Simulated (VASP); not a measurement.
# Cd5Re3 (I4/mmm) in VASP: single point with r2SCAN

Aim: the single point of Cd5Re3 with r2SCAN.

Program: VASP 6.6.1. These are calculated values, not measurements. Logs are shortened: lines on timing, memory, paths and dates and some standing lists are left out, and cuts for length are marked.

### Step 1. The cell of the first run

Symmetry: I4/mmm, No. 139, tetragonal system. Conventional cell: a = 5.570 Å, b = 5.570 Å, c = 8.995 Å, α = 90.00°, β = 90.00°, γ = 90.00°. Within 3.7 Å of Cd (site symmetry 4/mmm) lie 4 Re at 2.78 Å and 8 Cd at 2.99 Å. Cd (site symmetry 2/m) has 6 Cd at 2.78 to 2.99 Å and 6 Re at 2.99 Å within 3.7 Å. Within 3.7 Å of Re (site symmetry mmm) lie 10 Cd at 2.78 to 2.99 Å and 2 Re at 2.78 Å. Within 3.7 Å of Re (site symmetry 4/mmm) lie 4 Re at 2.78 Å and 8 Cd at 2.99 Å.

### Step 2. Single point, r2SCAN

POSCAR reads:

```
Cd5Re3
1.0
    0.0000000000      3.9384710707      4.4975296670
    3.9384710707      0.0000000000      4.4975296670
    3.9384710707      3.9384710707      0.0000000000
Cd Re
5 3
Direct
    0.0000000000      0.0000000000      0.0000000000
    0.0000000000      0.5000000000      0.0000000000
    0.0000000000      0.5000000000      0.5000000000
    0.5000000000      0.0000000000      0.0000000000
    0.5000000000      0.0000000000      0.5000000000
    0.0000000000      0.0000000000      0.5000000000
    0.5000000000      0.5000000000      0.0000000000
    0.5000000000      0.5000000000      0.5000000000
```

INCAR.step1 reads:

```
SYSTEM = Cd5Re3
PREC = Accurate
ENCUT = 520
ISMEAR = 1
SIGMA = 0.1
LREAL = .FALSE.
LASPH = .TRUE.
NELM = 60
NBANDS = 50
GGA = PE
ALGO = Normal
EDIFF = 1E-4
LWAVE = .TRUE.
LCHARG = .FALSE.
```

INCAR.step2 reads:

```
SYSTEM = Cd5Re3
PREC = Accurate
ENCUT = 520
EDIFF = 1E-6
ISMEAR = 1
SIGMA = 0.1
LREAL = .FALSE.
LASPH = .TRUE.
NELM = 60
ALGO = Normal
ISIF = 2
LWAVE = .FALSE.
LCHARG = .FALSE.
METAGGA = R2SCAN
LMIXTAU = .TRUE.
NBANDS = 50
ISTART = 1
```

KPOINTS reads:

```
Automatic mesh
0
G
  5 5 5
  0 0 0
```

Potentials or basis: VASP PAW PBE potentials, release 64 (Cd, Re).

Command:

```console
> cat potpaw_PBE.64/Cd/POTCAR potpaw_PBE.64/Re/POTCAR > POTCAR
> cp INCAR.step1 INCAR
> mpirun -np 1 vasp_std > vasp.out
> cp INCAR.step2 INCAR
> mpirun -np 1 vasp_std > vasp.out
```

OUTCAR:

```text
SYSTEM = Cd5Re3
   PREC = Accurate
   ENCUT = 520
   EDIFF = 1E-6
   ISMEAR = 1
   LREAL = .FALSE.
   LASPH = .TRUE.
   NELM = 60
   ISIF = 2
   METAGGA = R2SCAN
   ISTART = 1

 ion  position               nearest neighbor table
   1  0.000  0.000  0.000-   6 2.78   6 2.78   7 2.78   7 2.78   5 2.99   4 2.99   2 2.99   3 2.99
                             2 2.99   4 2.99   5 2.99   3 2.99
   2  0.000  0.500  0.000-   3 2.78   3 2.78   4 2.78   4 2.78   6 2.99   8 2.99   1 2.99   7 2.99
                             6 2.99   1 2.99   7 2.99   8 2.99
   3  0.000  0.500  0.500-   2 2.78   2 2.78   5 2.78   5 2.78   6 2.99   7 2.99   1 2.99   8 2.99
                             6 2.99   1 2.99   7 2.99   8 2.99
   4  0.500  0.000  0.000-   5 2.78   5 2.78   2 2.78   2 2.78   6 2.99   8 2.99   7 2.99   7 2.99
                             8 2.99   1 2.99   1 2.99   6 2.99
   5  0.500  0.000  0.500-   4 2.78   4 2.78   3 2.78   3 2.78   6 2.99   7 2.99   8 2.99   7 2.99
                             8 2.99   1 2.99   1 2.99   6 2.99
   6  0.000  0.000  0.500-   1 2.78   1 2.78   8 2.78   8 2.78   2 2.99   4 2.99   2 2.99   3 2.99
                             5 2.99   4 2.99   5 2.99   3 2.99
   7  0.500  0.500  0.000-   8 2.78   8 2.78   1 2.78   1 2.78   5 2.99   4 2.99   2 2.99   4 2.99
                             5 2.99   3 2.99   2 2.99   3 2.99
   8  0.500  0.500  0.500-   7 2.78   7 2.78   6 2.78   6 2.78   4 2.99   5 2.99   4 2.99   5 2.99
                             3 2.99   2 2.99   3 2.99   2 2.99

  LATTYP: Found a body centered tetragonal cell.
 ALAT       =     5.5698392032
 C/A-ratio  =     1.6149585304

  Lattice vectors:

 A1 = (  -3.9384710707,   0.0000000000,   4.4975296670)
 A2 = (   3.9384710707,   0.0000000000,   4.4975296670)
 A3 = (   0.0000000000,   3.9384710707,  -4.4975296670)

Analysis of symmetry for initial positions (statically):
=====================================================================
 Subroutine PRICEL returns:
 Original cell was already a primitive cell.

 Routine SETGRP: Setting up the symmetry group for a
 body centered tetragonal supercell.

 Subroutine GETGRP returns: Found 16 space group operations
 (whereof 16 operations were pure point group operations)
 out of a pool of 16 trial point group operations.

The static configuration has the point symmetry D_4h.

Analysis of symmetry for dynamics (positions and initial velocities):
=====================================================================
 Subroutine PRICEL returns:
 Original cell was already a primitive cell.

 Routine SETGRP: Setting up the symmetry group for a
 body centered tetragonal supercell.

 Subroutine GETGRP returns: Found 16 space group operations
 (whereof 16 operations were pure point group operations)
 out of a pool of 16 trial point group operations.

The dynamic configuration has the point symmetry D_4h.

 Subroutine INISYM returns: Found 16 space group operations
 (whereof 16 operations are pure point group operations),
 and found     1 'primitive' translations

----------------------------------------------------------------------------------------

                                     Primitive cell

  volume of cell :     139.5274

  direct lattice vectors                    reciprocal lattice vectors
     0.000000000  3.938471071  4.497529667    -0.126952818  0.126952818  0.111172140
     3.938471071  0.000000000  4.497529667     0.126952818 -0.126952818  0.111172140
     3.938471071  3.938471071  0.000000000     0.126952818  0.126952818 -0.111172140

  length of vectors
     5.978237824  5.978237824  5.569839203     0.211171212  0.211171212  0.211171212

  position of ions in fractional coordinates (direct lattice)
     0.000000000  0.000000000  0.000000000
     0.000000000  0.500000000  0.000000000
     0.000000000  0.500000000  0.500000000
     0.500000000  0.000000000  0.000000000
     0.500000000  0.000000000  0.500000000
     0.000000000  0.000000000  0.500000000
     0.500000000  0.500000000  0.000000000
     0.500000000  0.500000000  0.500000000

  ion indices of the primitive-cell ions
   primitive index   ion index
                 1           1
                 2           2
                 3           3
                 4           4
                 5           5
                 6           6
                 7           7
                 8           8

----------------------------------------------------------------------------------------

 KPOINTS: Automatic mesh

Automatic generation of k-mesh.
 Grid dimensions read from file:
 generate k-points for:    5    5    5

 Generating k-lattice:

  Cartesian coordinates                     Fractional coordinates (reciprocal lattice)
    -0.025390564  0.025390564  0.022234428     0.200000000  0.000000000  0.000000000
     0.025390564 -0.025390564  0.022234428     0.000000000  0.200000000  0.000000000
     0.025390564  0.025390564 -0.022234428    -0.000000000 -0.000000000  0.200000000

  Length of vectors
     0.042234242  0.042234242  0.042234242

  Shift w.r.t. Gamma in fractional coordinates (k-lattice)
     0.000000000  0.000000000  0.000000000

 Subroutine IBZKPT returns following result:
 ===========================================

 Found     18 irreducible k-points:

 Following reciprocal coordinates:
            Coordinates               Weight
  0.000000  0.000000  0.000000      1.000000
  0.200000 -0.000000  0.000000      8.000000
  0.400000 -0.000000  0.000000      8.000000
  0.200000  0.200000  0.000000      2.000000
  0.400000  0.200000  0.000000      8.000000
 -0.400000  0.200000  0.000000      8.000000
[... 10 lines left out ...]
 -0.400000  0.000000  0.400000      8.000000
 -0.400000  0.200000  0.400000      8.000000
   k-points           NKPTS =     18   k-points in BZ     NKDIM =     18   number of bands    NBANDS=     50
   number of dos      NEDOS =    301   number of ions     NIONS =      8
   total plane-waves  NPLWV =  96768
   dimension x,y,z NGX =    48 NGY =   48 NGZ =   42
   dimension x,y,z NGXF=    96 NGYF=   96 NGZF=   84
   ions per type =               5   3
   NGX,Y,Z   is equivalent  to a cutoff of  13.35, 13.35, 12.54 a.u.
   NGXF,Y,Z  is equivalent  to a cutoff of  26.70, 26.70, 25.07 a.u.
 SYSTEM =  Cd5Re3
   PREC   = accura    normal or accurate (medium, high low for compatibility)
   ISTART =      1    job   : 0-new  1-cont  2-samecut
   ICHARG =      0    charge: 1-file 2-atom 10-const
   ISPIN  =      1    spin polarized calculation?
   LNONCOLLINEAR =      F non collinear calculations
   LSORBIT =      F    spin-orbit coupling
   LASPH  =      T    aspherical Exc in radial PAW
   ENCUT  =  520.0 eV  38.22 Ry    6.18 a.u.  11.12 11.12 10.36*2*pi/ulx,y,z
   NELM   =     60;   NELMIN=  2; NELMDL=  0     # of ELM steps
   EDIFF  = 0.1E-05   stopping-criterion for ELM
   LREAL  =      F    real-space projection
   EDIFFG = 0.1E-04   stopping-criterion for IOM
   NSW    =      0    number of steps for IOM
   IBRION =     -1    ionic relax: 0-MD 1-quasi-New 2-CG
   NFREE  =      0    steps in history (QN), initial steepest desc. (CG)
   ISIF   =      2    stress and relaxation
   ISYM   =      2    0-nonsym 1-usesym 2-fastsym
   POTIM  = 0.5000    time-step for ionic-motion
   TEBEG  =    0.0;   TEEND  =   0.0 temperature during run
   PSTRESS=    0.0 pullay stress
   NELECT =      81.0000    total number of electrons
   NUPDOWN=      -1.0000    fix difference up-down
   EMIN   =  10.00;   EMAX   =-10.00  energy-range for DOS
   EFERMI =   0.00;   METHOD = LEGACY
   ISMEAR =     1;   SIGMA  =   0.10  broadening in eV -4-tet -1-fermi 0-gaus
   EFERMI_NEDOS =   21; number of points for ismear=-14 and -15
   IALGO  =     38    algorithm
   IMIX   =      4    mixing-type and parameters
     AMIX     =   0.40;   BMIX     =  1.00
     AMIX_MAG =   1.60;   BMIX_MAG =  1.00
  volume/ion in A,a.u.               =      17.44       117.70
  Fermi-wavevector in a.u.,A,eV,Ry     =   1.365683  2.580768 25.376108  1.865091
  Thomas-Fermi vector in A             =   2.491890
   LORBIT       =      0    0 simple, 1 ext, 2 COOP (PROOUT), +10 PAW based schemes
   METAGGA = R2SCAN    functional components
   LHFCALC =     F    Hartree Fock is set to
   AEXX    =    0.0000 exact exchange contribution
   IVDW    =     0    specifies the selected vdW correction
   LEPSILON=     F    determine dielectric tensor
   LRPA    =     F    only Hartree local field effects (RPA)
 non-spin polarized calculation
 Methfessel and Paxton  Order N= 1 SIGMA  =   0.10
  energy-cutoff  :      520.00
  volume of cell :      139.53
 maximum number of plane-waves:      3796
 NGX is ok and might be reduce to    48
   NGX = 23   NGY = 23   NGZ = 21

 number of electron      80.9999984 magnetization

 Free energy of the ion-electron system (eV)
  ---------------------------------------------------
  ext. energy  EPLUGINS =         0.00000000
  ---------------------------------------------------
  free energy    TOTEN  =      -252.15619193 eV

  energy without entropy =     -252.15120557  energy(sigma->0) =     -252.15452981

 E-fermi :   4.9159     XC(G=0): -13.4279

 val. band max:        4.8763879301   @ k =   0.2000   0.0000   0.2000
 cond. band min:       4.9284923640   @ k =   0.0000   0.0000   0.0000
 fundamental gap:      0.0521044339
 Fermi energy:         4.9158589171

 k-point     1 :       0.0000    0.0000    0.0000
  band No.  band energies     occupation
      1      -5.9109      2.00000
      2      -5.8611      2.00000
      3      -5.5706      2.00000
      4      -5.5706      2.00000
      5      -5.5225      2.00000
      6      -5.5205      2.00000
[... 42 lines left out ...]
     49       8.6759      0.00000
     50       8.6770      0.00000

 k-point     2 :       0.2000   -0.0000    0.0000
  band No.  band energies     occupation
      1      -5.8075      2.00000
      2      -5.7522      2.00000
      3      -5.5262      2.00000
      4      -5.4427      2.00000
      5      -5.4243      2.00000
      6      -5.4067      2.00000
[... 840 lines left out ...]
 k-point    18 :      -0.4000    0.2000    0.4000
  band No.  band energies     occupation
      1      -5.3034      2.00000
      2      -5.2130      2.00000
      3      -5.0804      2.00000
      4      -5.0715      2.00000
      5      -4.9581      2.00000
      6      -4.9048      2.00000
[... 42 lines left out ...]
     49      10.2016      0.00000
     50      10.5434      0.00000

------------------------ aborting loop because EDIFF is reached ----------------------------------------

  FORCE on cell =-STRESS in cart. coord.  units (eV):
  Direction    XX          YY          ZZ          XY          YZ          ZX
  --------------------------------------------------------------------------------------
  -------------------------------------------------------------------------------------
  Total        0.7334918      0.7334918      0.7281316      0.0000000      0.0000000      0.0000000
  in kB        8.4226057      8.4226057      8.3610553      0.0000000      0.0000000      0.0000000
  external PRESSURE =       8.4020889 kB  Pullay stress =       0.0000000 kB

 VOLUME and BASIS-vectors are now :
 -----------------------------------------------------------------------------
  energy-cutoff  :      520.00
  volume of cell :      139.53
      direct lattice vectors                 reciprocal lattice vectors
     0.000000000  3.938471071  4.497529667    -0.126952818  0.126952818  0.111172140
     3.938471071  0.000000000  4.497529667     0.126952818 -0.126952818  0.111172140
     3.938471071  3.938471071  0.000000000     0.126952818  0.126952818 -0.111172140

 POSITION                                       TOTAL-FORCE (eV/Angst)
 -----------------------------------------------------------------------------------
      0.00000      0.00000      0.00000         0.000000     -0.000000      0.000000
      1.96924      0.00000      2.24876         0.000000      0.000000      0.000000
      3.93847      1.96924      2.24876         0.000000      0.000000      0.000000
      0.00000      1.96924      2.24876        -0.000000     -0.000000      0.000000
      1.96924      3.93847      2.24876        -0.000000     -0.000000      0.000000
      1.96924      1.96924      0.00000        -0.000000      0.000000      0.000000
      1.96924      1.96924      4.49753         0.000000     -0.000000     -0.000000
      3.93847      3.93847      4.49753         0.000000     -0.000000      0.000000
 -----------------------------------------------------------------------------------
    total drift:                                0.000000      0.000000      0.000000

  FREE ENERGIE OF THE ION-ELECTRON SYSTEM (eV)
  ---------------------------------------------------
  free  energy   TOTEN  =      -252.1561919343 eV

  energy  without entropy=     -252.1512055651  energy(sigma->0) =     -252.15452981
```

It took 10 min on 1 thread of Intel Xeon 6975P-C, shared host; peak memory 0.39 GiB.

What came out:

```
Free energy : -252.1562 eV
Pressure    : 0.8 GPa
```

Caveat: the PAW data sets were made with another functional, which shifts forces and pressure a little; spin-orbit coupling is left out, which moves the levels of the heavy elements.
